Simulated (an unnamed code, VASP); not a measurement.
**NaSrH3 in two plane-wave programs**

Wanted: the spread between two codes on one cell, functional and k mesh. The cell is generated by rule, not measured, and may not be a known phase. The cell is taken from a series of runs on this material, whose earlier steps may have relaxed, scaled, displaced or heated it; both programs get it as it stands.

Main program and level: unnamed code; plane waves, with VASP 6.6.1 beside it; PBEsol.

The structure was built from a prototype and need not be the compound's stable phase.

### Step 1. Starting point

Symmetry: Imma, No. 74, orthorhombic system. Conventional cell: a = 6.398 Å, b = 9.085 Å, c = 6.082 Å, α = 90.00°, β = 90.00°, γ = 90.00°. Na has 5 H at 2.26 to 2.45 Å nearest. Sr has 6 H at 2.37 to 2.52 Å nearest. Nearest to H lie 1 Na at 2.26 Å and 2 Sr at 2.52 Å. Nearest to H lie 2 Sr at 2.37 Å and 2 Na at 2.45 Å. Farther neighbours are not listed.

### Step 2. The unnamed code: zone-centre phonons, PBEsol

The unnamed code runs on its PAW soft_1 files.

Second derivatives magnify differences that forces hide, and they need a tight electronic threshold.

input.yaml

```yaml
crystal:
  lattice:
    - [-3.1989487522, 4.5424911678, 3.041008043]
    - [3.1989487522, -4.5424911678, 3.041008043]
    - [3.1989487522, 4.5424911678, -3.041008043]
  atoms:
    - { symbol: Na, position: [0.300685058, 0.050685058, 0.25] }
    - { symbol: Na, position: [0.699314942, 0.949314942, 0.75] }
    - { symbol: Sr, position: [0.5, 0.5, 0.0] }
    - { symbol: Sr, position: [0.0, 0.5, 0.5] }
    - { symbol: H, position: [0.0712023354, 0.3212023354, 0.75] }
    - { symbol: H, position: [0.9287976646, 0.6787976646, 0.25] }
    - { symbol: H, position: [0.345830905, 0.0, 0.845830905] }
    - { symbol: H, position: [0.654169095, 0.0, 0.154169095] }
    - { symbol: H, position: [0.345830905, 0.5, 0.345830905] }
    - { symbol: H, position: [0.654169095, 0.5, 0.654169095] }
kpoints:
  mp_grid: { grid: [6, 6, 6] }
hamiltonian:
  xc: pbesol
  pseudopotentials: { kind: paw, paw: { folder: soft_1 }, xc_functional: pbe }
scf:
  occupations: { method: fixed }
output:
  eigenvalues: true
phonons:
  method: dfpt
  dielectric: true
  rigid_motions: translations
```

Command:

```sh
$ dft run input.yaml --threads 4 --pin off --max-ram 16384MiB --backend cpu --events-out ev --progress --plain --runs-dir out
```

Numbers of over 12 decimals in the logs are rounded to 6 here.

Log:

```text
Engine: dft, aarch64-unknown-linux-gnu
Pseudopotentials: kind: paw
Pseudopotential: Na, paw, valence charge 9, recommended cutoff 420 eV (normal), soft_1/Na.paw
Pseudopotential: Sr, paw, valence charge 10, recommended cutoff 420 eV (normal), soft_1/Sr.paw
Pseudopotential: H, paw, valence charge 1, recommended cutoff 420 eV (normal), soft_1/H.paw
Functional definition: PBEsol
  exchange = pbesol_x
  correlation = pbesol_c
Crystal: 10 atoms, lattice volume = 176.758 Å³
Basis set: ecut = 420 eV, 3475 PW (Γ), exchange–correlation on 96×96×96 points (8 copies of the dense FFT grid, shifted against one another)
Bands: 32, of which v1, the nominal top of the filled ones, is band 22 counted from 1 (21 counted from 0)
Symmetry: 8 space group operations
k-points: 112 of 216 (irreducible under 1 space group operation, time reversal used)
Non-local potential: Na, projectors of the file, l = 0: 3, l = 1: 2, l = 2: 1
Non-local potential: Sr, projectors of the file, l = 0: 3, l = 1: 2, l = 2: 2
Non-local potential: H, projectors of the file, l = 0: 2, l = 1: 1
PAW form: soft (Blöchl's): semilocal exchange-correlation on the pseudo side does not see the compensation charge
PAW frozen core: Na, regenerated for the run's functional, and the local potential with it (the file was generated under x = pbe(κ = 0.804, μ = 0.219515), c = pbe(β = 0.066725))
PAW frozen core: Sr, regenerated for the run's functional, and the local potential with it (the file was generated under x = pbe(κ = 0.804, μ = 0.219515), c = pbe(β = 0.066725))
PAW one-centre angular grid: Na, 110 points (default); XC on 64 Gauss nodes
PAW one-centre angular grid: Sr, 110 points (default); XC on 64 Gauss nodes
PAW one-centre angular grid: H, 110 points (default); XC on 64 Gauss nodes
Initial density: superposition of atomic densities (chi_scale 0.1, normalization cell, long waves kept (reshape's long-wave potential 0.01 eV rms))
Initial wavefunctions: pseudopotential atomic-orbital guess
Functional: x = pbesol(κ = 0.804, μ = 0.123457), c = pbesol(β = 0.046)
SCF iter   1: F=—  HF=-10034.850889 eV  |F-HF|=—  |Δ(HF+E_count)|=         —  Δρ=5.25e-2  dr2=6.03e0  ethr=3.10e-3  ⟨swp⟩=5.9  Hψ=15387  notcnv=0  defer=812
preconditioner: auto → Resta (q_TF=auto, 2.164 Å⁻¹)  ε∞=2.8  [insulator: Δε(μ)=2.661 eV  Ē_g=7.205 eV  n_scr=26 (ndim 8)  ℏωp=9.7 eV  f_vac=0.000  ε∞_Penn≈2.8]
SCF iter   2: F=—  HF=-10033.162425 eV  |F-HF|=—  |Δ(HF+E_count)|=    1.69e0  Δρ=2.18e-2  dr2=1.35e0  ethr=3.10e-3  ⟨swp⟩=2.0  Hψ=5488  notcnv=0  defer=795
SCF iter   3: F=—  HF=-10032.799318 eV  |F-HF|=—  |Δ(HF+E_count)|=   3.63e-1  Δρ=4.25e-3  dr2=3.40e-2  ethr=3.08e-3  ⟨swp⟩=2.0  Hψ=4083  notcnv=0  defer=834
SCF iter   4: F=—  HF=-10032.813384 eV  |F-HF|=—  |Δ(HF+E_count)|=   1.41e-2  Δρ=1.45e-3  dr2=2.68e-3  ethr=7.72e-5  ⟨swp⟩=3.7  Hψ=7313  notcnv=0  defer=896
SCF iter   5: F=—  HF=-10032.813944 eV  |F-HF|=—  |Δ(HF+E_count)|=   5.60e-4  Δρ=2.68e-4  dr2=1.43e-4  ethr=6.09e-6  ⟨swp⟩=2.0  Hψ=5806  notcnv=0  defer=896
SCF iter   6: F=—  HF=-10032.814091 eV  |F-HF|=—  |Δ(HF+E_count)|=   1.47e-4  Δρ=4.99e-5  dr2=5.13e-6  ethr=3.25e-7  ⟨swp⟩=2.1  Hψ=5017  notcnv=0  defer=896
SCF iter   7: F=—  HF=-10032.814092 eV  |F-HF|=—  |Δ(HF+E_count)|=   3.12e-7  Δρ=1.11e-5  dr2=3.10e-7  ethr=1.17e-8  ⟨swp⟩=2.0  Hψ=5134  notcnv=0  defer=845
SCF iter   8: F=—  HF=-10032.814176 eV  |F-HF|=—  |Δ(HF+E_count)|=   8.43e-5  Δρ=2.34e-6  dr2=1.80e-8  ethr=7.06e-10  ⟨swp⟩=2.0  Hψ=4211  notcnv=0  defer=668
SCF iter   9: F=—  HF=-10032.814176 eV  |F-HF|=—  |Δ(HF+E_count)|=   1.73e-8  Δρ=4.78e-7  dr2=5.68e-10  ethr=4.08e-11  ⟨swp⟩=2.0  Hψ=3789  notcnv=0  defer=669
SCF iter  10: F=-10032.814176 eV  HF=-10032.814176 eV  |F-HF|=7.28e-12  |Δ(HF+E_count)|=  6.42e-10  Δρ=8.83e-8  dr2=1.94e-11  ethr=1.00e-12  ⟨swp⟩=21.6  Hψ=33362  notcnv=0
SCF 1 converged in 10 iterations: F = -10032.814176 eV  dr2 = 1.94e-11
  greatest PAW one-centre occupation: 0.999 electrons in one spin orbital (limit 2), on the Na atom at site 1 (counted from 0), in its partial waves of l = 0
NSCF: frozen V_eff on 5 k-points
DFPT response loops at Γ: preconditioner auto → Resta (q_TF=auto, 2.164 Å⁻¹)  ε∞=5.8 (no band partly filled); β = 1.00, the filter's whole step (`scf.mixing.beta` (0.50) is not read by the response loops at its default; to damp them type it under 1.00, their step now; it binds the ground state too); Broyden in place of MSR1
── the response to a field inside a basis, on 6×6×6 k-points: an SCF that follows is theirs, and a resumed run solves both again ──
Bands: 23, of which v1, the nominal top of the filled ones, is band 22 counted from 1 (21 counted from 0)
k-points: 45 of 216
Initial density: handed on by an earlier stage of this run
Initial wavefunctions: pseudopotential atomic-orbital guess (no wavefunctions were taken with the density)
Eigensolver: Dense (45 Hₖ)
[...]
Free energy (F): -10032.814176 eV
Harris-Foulkes:  -10032.814176 eV  (|F-HF|=7.28e-12)
Internal energy: -10032.814176 eV  (E = F + TS)
E sigma→0 (E₀):  -10032.814176 eV
Fermi energy:    1.983079 eV
--- Per-component energies (eV) ---
  E_band       = -724.453841
  E_kinetic    = 769.631228
  E_local      = -4707.102098  (includes V_loc(G=0)·N_el)
  E_nonlocal   = 1030.039513
  E_hartree    = 1470.187901
  E_xc         = -471.663374
  E_vxc        = -471.686203  (∫ρ·V_xc dr)
  E_paw        = -5850.280346  (= ΣΔE_a)
  E_vpaw       = -285.706831  (= ΣTr[D̂ρ^β])
  E_aug_tail   = -0.005359  (compensation charges beyond the density's cutoff)
  E_ewald      = -2273.999724
  E_core_change = 0.378084  (= ΣΔE_core)
  E_smearing   = -0.000000  (= −TS)
  E_closure    = 0.000000  (closes the sum)
  Σ components = -10032.814176   (vs F -10032.814176, Δ=0.00e0)
--- Band table (eV; the first three rows and the last of 112) ---
  k-point 0: bands = [... 18 lower, 0.6240, 1.7584, 1.9019, 1.9831, 4.4750, 4.8597, 4.8688, 7.0778, ... 6 higher]
  k-point 1: bands = [... 18 lower, 0.6982, 1.5742, 1.6348, 1.8476, 4.6117, 5.0026, 5.0903, 7.1202, ... 6 higher]
  k-point 2: bands = [... 18 lower, 0.8982, 1.0308, 1.3605, 1.5766, 4.9356, 5.2893, 5.5534, 6.4827, ... 6 higher]
  k-point 111: bands = [... 18 lower, 0.9207, 0.9667, 1.0308, 1.0625, 3.7375, 5.6724, 5.9001, 6.8611, ... 6 higher]
--- Phonons (Γ-DFPT): 12 representative perturbations + reference, on 112 of 216 k-points (Σ response iterations 41) ---
  k mesh reduced under 1 symmetry operation, with k and −k counted as one. Each operation leaves every solved perturbation unchanged. A smaller set is not considered because the run solves the response to a homogeneous field
  ASR residual: 1.777e-4 → 0.000e0 eV/Å²; symmetrization residual: 2.234e-6 eV/Å²
  ASR residual per site (eV/Å²): 3.60e-5 3.60e-5 1.78e-4 1.78e-4 4.61e-5 4.61e-5 1.24e-5 1.24e-5 1.24e-5 1.24e-5
  Γ frequencies (cm⁻¹): -149.20 -139.64 0.00 0.00 0.00 96.67 102.48 114.14 122.72 125.46 137.27 152.94 154.24 164.52 331.02 450.87 464.23 486.13 547.94 614.24 690.51 702.24 774.10 779.26 811.22 816.11 1043.54 1071.76 1072.42 1168.27
  ε∞ (high-frequency dielectric tensor):
        3.456797     0.000000    -0.000000
        0.000000     3.445747     0.000000
       -0.000000     0.000000     3.401817
  softest optical mode at Γ: -149.20 cm⁻¹; the repairs (sum rule, projections) moved no ω² at Γ by more than (5.54 cm⁻¹)²
  Born effective charges Z* (e; rows j = field, columns β = displacement):
    site 0:
         1.12301    0.00000   -0.00000
         0.00000    0.97582    0.00000
        -0.00000    0.00000    1.05567
    site 1:
         1.12301    0.00000   -0.00000
         0.00000    0.97582    0.00000
        -0.00000    0.00000    1.05567
    site 2:
         1.90833   -0.00000   -0.00000
        -0.00000    2.07995    0.02711
        -0.00000    0.04137    1.88223
    site 3:
         1.90833   -0.00000   -0.00000
         0.00000    2.07995   -0.02711
        -0.00000   -0.04137    1.88223
    site 4:
        -0.95430    0.00000    0.00000
         0.00000   -1.14297    0.00000
         0.00000   -0.00000   -0.99986
    site 5:
        -0.95430    0.00000    0.00000
         0.00000   -1.14297    0.00000
         0.00000   -0.00000   -0.99986
    site 6:
        -1.03852    0.00000   -0.06475
         0.00000   -0.95640    0.00000
        -0.10124   -0.00000   -0.96902
    site 7:
[...]
site 8:
[...]
site 9:
[...]
Z* charge neutrality: 1.094e-2 e pre-enforcement
  solved inside a basis spanned on kpoints, on 6×6×6 k-points, its susceptibility summed on 8×8×6: ε∞ is read to err by 8.9e-3, Z* by 1.3e-2 e (field_mesh: kpoints solves on kpoints); Z* is corrected for what the basis lacks
  optical modes at Γ without the LO–TO term, one row a degenerate level:
      ω (cm⁻¹)  modes    IR ((D/Å)²/amu)
[...]
optical modes at Γ + LO–TO along q̂ = [1.0000, 0.0000, 0.0000]:
      ω (cm⁻¹)  modes    IR ((D/Å)²/amu)
[...]
optical modes at Γ + LO–TO along q̂ = [0.0000, 1.0000, 0.0000]:
      ω (cm⁻¹)  modes    IR ((D/Å)²/amu)
[...]
optical modes at Γ + LO–TO along q̂ = [0.0000, 0.0000, 1.0000]:
      ω (cm⁻¹)  modes    IR ((D/Å)²/amu)
[...]
779.26      1            30.7553
        806.84      1            47.4044
        811.22      1             0.0000
        816.11      1             0.0000
       1043.54      1            51.6928
       1071.76      1             0.0000
       1158.92      1            76.0410
       1168.27      1             0.0000
```

Run time: 4.1 min. Hardware: 4 threads of Arm Neoverse V2, shared host; peak memory 2.5 GiB.

In the SCF lines HF is the Harris–Foulkes energy and dr2 the Hartree energy of the density residual, in eV; the loop may stop once dr2 is under the threshold and the program's other checks hold. Hψ counts applications of the Hamiltonian.

(Continued in part 2 of 3.)

[Lines on the potential files, build, host, timing and source positions are cut from VASP's logs without a mark.]

[Logs are printed without paths, hosts, clocks, repeated set-up lines and the standing remarks that a program may print on its own settings, such as how far it seeks lower states.]

[Hosts, paths, dates, database ids (printed as entryN), source tags and the programs' standing remarks are cut or masked in the printed files.]

[VASP runs that did not converge can be left out without a line of their own.]
